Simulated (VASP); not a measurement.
Write the native input for VASP 6.6.1 that does the following.

```yaml
Task: single point
Functional: PBE
Potentials_or_basis: VASP PAW PBE potentials, release 64 (Si)
Cutoff: 520 eV
k_mesh: 6 × 6 × 6
Occupations: gaussian, width 0.02 eV
Spin: no spin polarisation
Dipole_correction: no
Further_INCAR_settings: ALGO = Normal; EDIFF = 1e-06; NBANDS = 21
```

The structure of Si lies in POSCAR:

```
Si
1.0
    5.3317759766      0.0000000000      0.0000000000
   -2.6658879883      4.6174534430      0.0000000000
    0.0000000000      0.0000000000      4.7586634496
Si
6
Direct
    0.2294304547      0.4588609094      0.2500000000
    0.5411390906      0.7705695453      0.5833333333
    0.2294304547      0.7705695453      0.9166666667
    0.7705695453      0.5411390906      0.7500000000
    0.4588609094      0.2294304547      0.0833333333
    0.7705695453      0.2294304547      0.4166666667
```

The cell was built by a generator and needn't be a form met in nature.

These files were run (other wordings do the same):

INCAR

```
  PREC = Accurate
  ENCUT = 520
  EDIFF = 1E-6
  ISMEAR = 0
  SIGMA = 0.02
  LREAL = False
  LASPH = True
  NELM = 80
  ALGO = Normal
  ISIF = 2
  LWAVE = False
  LCHARG = False
  GGA = PE
  NBANDS = 21
```

KPOINTS

```
Automatic mesh
0
Gamma
  6 6 6
```

Potentials or basis: VASP PAW PBE potentials, release 64 (Si).

Run with:

```console
$ cat potpaw_PBE.64/Si/POTCAR > POTCAR
$ mpirun -np 1 vasp_std > vasp.out
```

Results of the run:

```yaml
Pressure: 12.5 GPa
Band_gap_on_the_k_mesh: 1.22 eV, indirect (least direct gap 1.58 eV)
```

Wall time 24 s on 1 thread of Intel(R) Xeon(R) 6975P-C (Granite Rapids), with other jobs on the host, peak memory 0.23 GiB.
